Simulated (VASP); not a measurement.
# SiB3 (I4/mmm) in VASP: notebook

The runs below take SiB3 through relaxation of cell and atoms, single point, with r2SCAN.

Everything below comes from runs of VASP 6.6.1. Logs are shortened: lines on timing, memory, paths and dates and some standing lists are left out, and cuts for length are marked.

## (1) The cell of the first run

The structure is tetragonal, space group I4/mmm (No. 139). Conventional cell: a = 3.136 Å, b = 3.136 Å, c = 7.006 Å, α = 90.00°, β = 90.00°, γ = 90.00°. Within 2.9 Å of Si (site symmetry 4/mmm) lie 12 B at 2.22 to 2.35 Å. B (site symmetry 4/mmm) has 4 Si at 2.22 Å and 8 B at 2.35 Å within 2.9 Å. B (site symmetry -4m2) has 8 B at 2.22 to 2.35 Å and 4 Si at 2.35 Å within 2.9 Å.

## (2) Relaxation of cell and atoms, r2SCAN

The input, POSCAR:

```
SiB3
1.0
   -1.5682055922      1.5682055922      3.5030046994
    1.5682055922     -1.5682055922      3.5030046994
    1.5682055922      1.5682055922     -3.5030046994
Si B
1 3
Direct
    0.0000000000      0.0000000000      0.0000000000
    0.5000000000      0.5000000000      0.0000000000
    0.2500000000      0.7500000000      0.5000000000
    0.7500000000      0.2500000000      0.5000000000
```

The input, INCAR.step1:

```
PREC = Accurate
ENCUT = 600
ISMEAR = 0
SIGMA = 0.1
LREAL = F
LASPH = T
NELM = 80
GGA = PE
ALGO = Normal
EDIFF = 1E-4
LWAVE = T
LCHARG = F
```

The input, INCAR.step2:

```
PREC = Accurate
ENCUT = 600
EDIFF = 1E-6
ISMEAR = 0
SIGMA = 0.1
LREAL = F
LASPH = T
NELM = 80
ALGO = Normal
ISIF = 3
LWAVE = F
LCHARG = F
METAGGA = R2SCAN
LMIXTAU = T
IBRION = 2
NSW = 90
EDIFFG = -0.04
ISTART = 1
```

The input, KPOINTS:

```
Automatic mesh
0
Gamma
  8 8 8
```

Potentials or basis: VASP PAW PBE potentials, release 64 (Si, B).

The run is started by

```console
> cat potpaw_PBE.64/Si/POTCAR potpaw_PBE.64/B/POTCAR > POTCAR
> cp INCAR.step1 INCAR
> mpirun -np 1 vasp_std > vasp.out
> cp INCAR.step2 INCAR
> mpirun -np 1 vasp_std > vasp.out
```

OUTCAR:

```text
PREC = Accurate
   ENCUT = 600
   EDIFF = 1E-6
   ISMEAR = 0
   LREAL = F
   LASPH = T
   NELM = 80
   ISIF = 3
   METAGGA = R2SCAN
   IBRION = 2
   NSW = 90
   EDIFFG = -0.04
   ISTART = 1

 ion  position               nearest neighbor table
   1  0.000  0.000  0.000-   2 2.22   2 2.22   2 2.22   2 2.22   4 2.35   3 2.35   4 2.35   3 2.35
                             4 2.35   4 2.35   3 2.35   3 2.35
   2  0.500  0.500  0.000-   1 2.22   1 2.22   1 2.22   1 2.22
   3  0.250  0.750  0.500-   1 2.35   1 2.35   1 2.35   1 2.35
   4  0.750  0.250  0.500-   1 2.35   1 2.35   1 2.35   1 2.35

  LATTYP: Found a body centered tetragonal cell.
 ALAT       =     3.1364111844
 C/A-ratio  =     2.2337662337

  Lattice vectors:

 A1 = (  -1.5682055922,   1.5682055922,   3.5030046994)
 A2 = (   1.5682055922,  -1.5682055922,   3.5030046994)
 A3 = (   1.5682055922,   1.5682055922,  -3.5030046994)

Analysis of symmetry for initial positions (statically):
=====================================================================
 Subroutine PRICEL returns:
 Original cell was already a primitive cell.

 Routine SETGRP: Setting up the symmetry group for a
 body centered tetragonal supercell.

 Subroutine GETGRP returns: Found 16 space group operations
 (whereof 16 operations were pure point group operations)
 out of a pool of 16 trial point group operations.

The static configuration has the point symmetry D_4h.

Analysis of symmetry for dynamics (positions and initial velocities):
=====================================================================
 Subroutine PRICEL returns:
 Original cell was already a primitive cell.

 Routine SETGRP: Setting up the symmetry group for a
 body centered tetragonal supercell.

 Subroutine GETGRP returns: Found 16 space group operations
 (whereof 16 operations were pure point group operations)
 out of a pool of 16 trial point group operations.

The dynamic configuration has the point symmetry D_4h.

 Subroutine INISYM returns: Found 16 space group operations
 (whereof 16 operations are pure point group operations),
 and found     1 'primitive' translations

----------------------------------------------------------------------------------------

                                     Primitive cell

  volume of cell :      34.4593

  direct lattice vectors                    reciprocal lattice vectors
    -1.568205592  1.568205592  3.503004699     0.000000000  0.318835746  0.142734607
     1.568205592 -1.568205592  3.503004699     0.318835746  0.000000000  0.142734607
     1.568205592  1.568205592 -3.503004699     0.318835746  0.318835746  0.000000000

  length of vectors
     4.146031775  4.146031775  4.146031775     0.349327069  0.349327069  0.450901836

  position of ions in fractional coordinates (direct lattice)
     0.000000000  0.000000000  0.000000000
     0.500000000  0.500000000  0.000000000
     0.250000000  0.750000000  0.500000000
     0.750000000  0.250000000  0.500000000

  ion indices of the primitive-cell ions
   primitive index   ion index
                 1           1
                 2           2
                 3           3
                 4           4

----------------------------------------------------------------------------------------

 KPOINTS: Automatic mesh

Automatic generation of k-mesh.
 Grid dimensions read from file:
 generate k-points for:    8    8    8

 Generating k-lattice:

  Cartesian coordinates                     Fractional coordinates (reciprocal lattice)
     0.000000000  0.039854468  0.017841826     0.125000000 -0.000000000  0.000000000
     0.039854468  0.000000000  0.017841826    -0.000000000  0.125000000  0.000000000
     0.039854468  0.039854468  0.000000000     0.000000000  0.000000000  0.125000000

  Length of vectors
     0.043665884  0.043665884  0.056362730

  Shift w.r.t. Gamma in fractional coordinates (k-lattice)
     0.000000000  0.000000000  0.000000000

 Subroutine IBZKPT returns following result:
 ===========================================

 Found     59 irreducible k-points:

 Following reciprocal coordinates:
            Coordinates               Weight
  0.000000  0.000000  0.000000      1.000000
  0.125000  0.000000  0.000000      8.000000
  0.250000  0.000000  0.000000      8.000000
  0.375000  0.000000 -0.000000      8.000000
  0.500000  0.000000  0.000000      4.000000
  0.125000  0.125000  0.000000      8.000000
[... 16 lines left out ...]
  0.250000  0.125000  0.125000     16.000000
  0.375000  0.125000  0.125000      8.000000
 [... further k-points ...]
   k-points           NKPTS =     59   k-points in BZ     NKDIM =     59   number of bands    NBANDS=     10
   number of dos      NEDOS =    301   number of ions     NIONS =      4
   total plane-waves  NPLWV =  46656
   dimension x,y,z NGX =    36 NGY =   36 NGZ =   36
   dimension x,y,z NGXF=    72 NGYF=   72 NGZF=   72
   ions per type =               1   3
   NGX,Y,Z   is equivalent  to a cutoff of  14.44, 14.44, 14.44 a.u.
   NGXF,Y,Z  is equivalent  to a cutoff of  28.87, 28.87, 28.87 a.u.
 SYSTEM =  unknown system
   PREC   = accura    normal or accurate (medium, high low for compatibility)
   ISTART =      1    job   : 0-new  1-cont  2-samecut
   ICHARG =      0    charge: 1-file 2-atom 10-const
   ISPIN  =      1    spin polarized calculation?
   LNONCOLLINEAR =      F non collinear calculations
   LSORBIT =      F    spin-orbit coupling
   LASPH  =      T    aspherical Exc in radial PAW
   ENCUT  =  600.0 eV  44.10 Ry    6.64 a.u.   8.28  8.28  8.28*2*pi/ulx,y,z
   NELM   =     80;   NELMIN=  2; NELMDL=  0     # of ELM steps
   EDIFF  = 0.1E-05   stopping-criterion for ELM
   LREAL  =      F    real-space projection
   EDIFFG = -.4E-01   stopping-criterion for IOM
   NSW    =     90    number of steps for IOM
   IBRION =      2    ionic relax: 0-MD 1-quasi-New 2-CG
   NFREE  =      1    steps in history (QN), initial steepest desc. (CG)
   ISIF   =      3    stress and relaxation
   ISYM   =      2    0-nonsym 1-usesym 2-fastsym
   POTIM  = 0.5000    time-step for ionic-motion
   TEBEG  =    0.0;   TEEND  =   0.0 temperature during run
   PSTRESS=    0.0 pullay stress
   NELECT =      13.0000    total number of electrons
   NUPDOWN=      -1.0000    fix difference up-down
   EMIN   =  10.00;   EMAX   =-10.00  energy-range for DOS
   EFERMI =   0.00;   METHOD = LEGACY
   ISMEAR =     0;   SIGMA  =   0.10  broadening in eV -4-tet -1-fermi 0-gaus
   EFERMI_NEDOS =   21; number of points for ismear=-14 and -15
   IALGO  =     38    algorithm
   IMIX   =      4    mixing-type and parameters
     AMIX     =   0.40;   BMIX     =  1.00
     AMIX_MAG =   1.60;   BMIX_MAG =  1.00
  volume/ion in A,a.u.               =       8.61        58.14
  Fermi-wavevector in a.u.,A,eV,Ry     =   1.182915  2.235386 19.038483  1.399289
  Thomas-Fermi vector in A             =   2.319160
   LORBIT       =      0    0 simple, 1 ext, 2 COOP (PROOUT), +10 PAW based schemes
   METAGGA = R2SCAN    functional components
   LHFCALC =     F    Hartree Fock is set to
   AEXX    =    0.0000 exact exchange contribution
   IVDW    =     0    specifies the selected vdW correction
   LEPSILON=     F    determine dielectric tensor
   LRPA    =     F    only Hartree local field effects (RPA)
 conjugate gradient relaxation of ions
 non-spin polarized calculation
 Gauss-broadening in eV      SIGMA  =   0.10
  energy-cutoff  :      600.00
  volume of cell :       34.46
 maximum number of plane-waves:      1177
 NGX is ok and might be reduce to    36
   NGX = 17   NGY = 17   NGZ = 17

--------------------------------------- Ionic step        1  -------------------------------------------

 number of electron      13.0000000 magnetization

 Free energy of the ion-electron system (eV)
  ---------------------------------------------------
  ext. energy  EPLUGINS =         0.00000000
  ---------------------------------------------------
  free energy    TOTEN  =       -24.68823946 eV

  energy without entropy =      -24.68209110  energy(sigma->0) =      -24.68516528

 E-fermi :   9.4373     XC(G=0): -12.9166

 val. band max:        9.4247009107   @ k =  -0.2500   0.5000   0.1250
 cond. band min:       9.4699252256   @ k =  -0.3750   0.5000   0.2500
 fundamental gap:      0.0452243149
 Fermi energy:         9.4372588942

 k-point     1 :       0.0000    0.0000    0.0000
  band No.  band energies     occupation
      1      -7.8988      2.00000
      2       2.1154      2.00000
      3       4.8552      2.00000
      4       6.8505      2.00000
      5       6.8505      2.00000
      6       7.1631      2.00000
      7       7.1631      2.00000
      8       9.0853      2.00000
      9      10.8283      0.00000
     10      11.4731      0.00000
[... 287 lines left out ...]
 k-point    24 :       0.3750    0.1250    0.1250
  band No.  band energies     occupation
      1      -2.9205      2.00000
      2      -2.6761      2.00000
      3       2.4769      2.00000
      4       2.5664      2.00000
      5       4.2474      2.00000
      6       4.6159      2.00000
      7       9.1705      1.99984
      8      10.1413      0.00000
      9      12.9595      0.00000
     10      13.6997      0.00000

 [... further k-points ...]

------------------------ aborting loop because EDIFF is reached ----------------------------------------

  FORCE on cell =-STRESS in cart. coord.  units (eV):
  Direction    XX          YY          ZZ          XY          YZ          ZX
  --------------------------------------------------------------------------------------
  -------------------------------------------------------------------------------------
  Total       -5.1782843     -5.1782843     -2.1842574      0.0000000      0.0000000      0.0000000
  in kB     -240.7630126   -240.7630126   -101.5564900      0.0000000      0.0000000      0.0000000
  external PRESSURE =    -194.3608384 kB  Pullay stress =       0.0000000 kB
[... 289 lines left out ...]
  energy  without entropy=      -25.0175154860  energy(sigma->0) =      -25.01844797

--------------------------------------- Ionic step        9  -------------------------------------------

 number of electron      13.0000000 magnetization

 Free energy of the ion-electron system (eV)
  ---------------------------------------------------
  ext. energy  EPLUGINS =         0.00000000
  ---------------------------------------------------
  free energy    TOTEN  =       -25.01959041 eV

  energy without entropy =      -25.01777580  energy(sigma->0) =      -25.01868311

 E-fermi :  10.7480     XC(G=0): -13.4429

 val. band max:       10.6438792361   @ k =  -0.2500   0.2500   0.1250
 cond. band min:      10.7590702879   @ k =   0.2500   0.0000   0.0000
 fundamental gap:      0.1151910517
 Fermi energy:        10.7479837699

 k-point     1 :       0.0000    0.0000    0.0000
  band No.  band energies     occupation
      1      -7.7304      2.00000
      2       2.2438      2.00000
      3       5.1352      2.00000
      4       8.0970      2.00000
      5       8.0970      2.00000
      6       8.5365      2.00000
      7       8.5365      2.00000
      8      10.5735      1.98639
      9      13.4091      0.00000
     10      13.6778      0.00000
[... 287 lines left out ...]
 k-point    24 :       0.3750    0.1250    0.1250
  band No.  band energies     occupation
      1      -2.2829      2.00000
      2      -2.0766      2.00000
      3       3.0591      2.00000
      4       3.0908      2.00000
      5       5.6566      2.00000
      6       6.2212      2.00000
      7      10.5507      1.99472
      8      11.8061      0.00000
      9      13.8500      0.00000
     10      14.7728      0.00000

 [... further k-points ...]

------------------------ aborting loop because EDIFF is reached ----------------------------------------

  FORCE on cell =-STRESS in cart. coord.  units (eV):
  Direction    XX          YY          ZZ          XY          YZ          ZX
  --------------------------------------------------------------------------------------
  -------------------------------------------------------------------------------------
  Total        0.0110235      0.0110235      0.0372549      0.0000000     -0.0000000      0.0000000
  in kB        0.5764301      0.5764301      1.9481026      0.0000000     -0.0000000      0.0000000
  external PRESSURE =       1.0336543 kB  Pullay stress =       0.0000000 kB
[... 19 lines left out ...]
  FREE ENERGIE OF THE ION-ELECTRON SYSTEM (eV)
  ---------------------------------------------------
  free  energy   TOTEN  =       -25.0195904135 eV

  energy  without entropy=      -25.0177758029  energy(sigma->0) =      -25.01868311

 reached required accuracy - stopping structural energy minimisation
```

Run time: 9 min. Hardware: 1 thread of AMD EPYC 9R45 (Zen 5), shared host; peak memory 0.2 GiB.

Results:

```
Free energy                           : -25.0196 eV
Relaxed volume                        : 7.66 Å³/atom
Relaxed cell                          : a = 4.069 Å, b = 4.069 Å, c = 4.069 Å, α = 137.29°, β = 137.29°, γ = 62.00°
Space group after relaxing (to 0.1 Å) : I4/mmm (No. 139)
Energy gained by relaxing             : 82.8 meV/atom
Ionic steps                           : 9
Pressure after relaxing               : 0.1 GPa
Band gap on the k mesh                : zero (an odd number of electrons rules out a gap without spin polarisation)
```

The path:
```csv
step,energy change (eV),largest force (eV/Å),pressure (GPa),volume (Å³)
1,0.0000,0.0000,-19.44,34.46
2,-0.3022,0.0000,7.74,29.49
3,-0.3224,0.0000,0.92,30.34
4,-0.3223,0.0000,0.33,30.42
5,-0.3276,0.0000,0.26,30.51
6,-0.3231,0.0000,-0.18,30.79
7,-0.3309,0.0000,0.18,30.61
8,-0.3311,0.0000,0.03,30.67
9,-0.3314,0.0000,0.10,30.64
```

Final structure:
```cif
data_structure
_symmetry_space_group_name_H-M 'P 1'
_symmetry_Int_Tables_number 1
_cell_length_a 4.0692
_cell_length_b 4.0692
_cell_length_c 4.0692
_cell_angle_alpha 137.286
_cell_angle_beta 137.286
_cell_angle_gamma 61.998
_cell_volume 30.64
loop_
_atom_site_label
_atom_site_type_symbol
_atom_site_fract_x
_atom_site_fract_y
_atom_site_fract_z
_atom_site_occupancy
Si1 Si 0.00000 0.00000 0.00000 1
B1 B 0.50000 0.50000 0.00000 1
B2 B 0.25000 0.75000 0.50000 1
B3 B 0.75000 0.25000 0.50000 1
```

Caveat: the PAW data sets were made with another functional, which shifts forces and pressure a little; an odd number of electrons without spin polarisation forces a metal; a magnetic or distorted state may lie lower.

## (3) Single point, r2SCAN

This run uses another cell than the first one, of 7.87 Å³/atom.

The input, POSCAR:

```
SiB3
1.0
   -1.4671983114      1.4671983114      3.6565672795
    1.4671983114     -1.4671983114      3.6565672795
    1.4671983114      1.4671983114     -3.6565672795
Si B
1 3
Direct
    0.0000000000      0.0000000000      0.0000000000
    0.5000000000      0.5000000000      0.0000000000
    0.2500000000      0.7500000000      0.5000000000
    0.7500000000      0.2500000000      0.5000000000
```

The input, INCAR.step1:

```
SYSTEM = SiB3
PREC = Accurate
ENCUT = 520
ISMEAR = 0
SIGMA = 0.1
LREAL = .False.
LASPH = .True.
NELM = 100
NBANDS = 14
GGA = PE
ALGO = Normal
EDIFF = 1E-4
LWAVE = .True.
LCHARG = .False.
```

The input, INCAR.step2:

```
SYSTEM = SiB3
PREC = Accurate
ENCUT = 520
EDIFF = 1E-7
ISMEAR = 0
SIGMA = 0.1
LREAL = .False.
LASPH = .True.
NELM = 100
ALGO = Normal
ISIF = 2
LWAVE = .False.
LCHARG = .False.
METAGGA = R2SCAN
LMIXTAU = .True.
NBANDS = 14
ISTART = 1
```

The input, KPOINTS:

```
Automatic mesh
0
Gamma
  22 22 22
  0 0 0
```

Potentials or basis: VASP PAW PBE potentials, release 64 (Si, B).

The run is started by

```console
> cat potpaw_PBE.64/Si/POTCAR potpaw_PBE.64/B/POTCAR > POTCAR
> cp INCAR.step1 INCAR
> mpirun -np 1 vasp_std > vasp.out
> cp INCAR.step2 INCAR
> mpirun -np 1 vasp_std > vasp.out
```

Run time: 16 min. Hardware: 1 thread of AMD EPYC 9R45 (Zen 5), shared host; peak memory 0.41 GiB.

Results (log left out):

```
Free energy            : -24.9969 eV
Pressure               : 0.0 GPa
Band gap on the k mesh : zero (an odd number of electrons rules out a gap without spin polarisation)
```

Stress tensor (GPa, compression positive):
```
-0.02  0.00  0.00
 0.00 -0.02  0.00
 0.00  0.00  0.14
```

Levels at points of the mesh, in eV from the Fermi level:
```tsv
k point	band 5	band 6	band 7	band 8	band 9	band 10
(0.00, 0.00, 0.00)	-2.28	-1.95	-1.95	0.48	3.37	3.39
(0.50, 0.00, 0.00)	-0.70	0.71	0.88	1.98	3.79	5.01
(0.50, 0.50, 0.00)	-6.29	-6.28	-1.10	0.38	0.56	0.66
(0.50, 0.50, 0.50)	-0.05	1.36	2.91	2.91	4.64	4.89
```

Caveat: the PAW data sets were made with another functional, which shifts forces and pressure a little; an odd number of electrons without spin polarisation forces a metal; a magnetic or distorted state may lie lower.

The gap in the log of VASP goes by the Fermi energy; the results here count the filled bands.